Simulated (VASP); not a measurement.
Bulk ZnSe (zinc blende) strained as in a thick (110) film, with no vacuum or surfaces in the cell. The strain is along the in-plane [001] axis, with the other in-plane axis held at its unstrained LDA length, and the normal axis and ions relaxed with LDA. Gaps from mBJ in VASP (PAW), over mesh and path in the film cell's folded zone.

```
strain (%)  gap (eV)
----------  --------
-1             2.949
+1             2.925
```

Problem. Take the line through the two rows and predict the gap at -2 %.

Solution. The slope is -0.012 eV per cent, which gives 2.937 + (-0.012)(-2) = 2.96 eV. The run gave 2.94 eV, -0.02 eV from the line. So the gap falls from -1 to -2 %, where the line has it rise. Strain of either sign splits the top of the valence band, which bends the gap's curve at zero strain, and a line drawn across that point doesn't give the slope on either side.

Runs of the series that failed, ran out of time, didn't relax or are held back are left out.

The compound is ZnSe in the zinc blende structure.
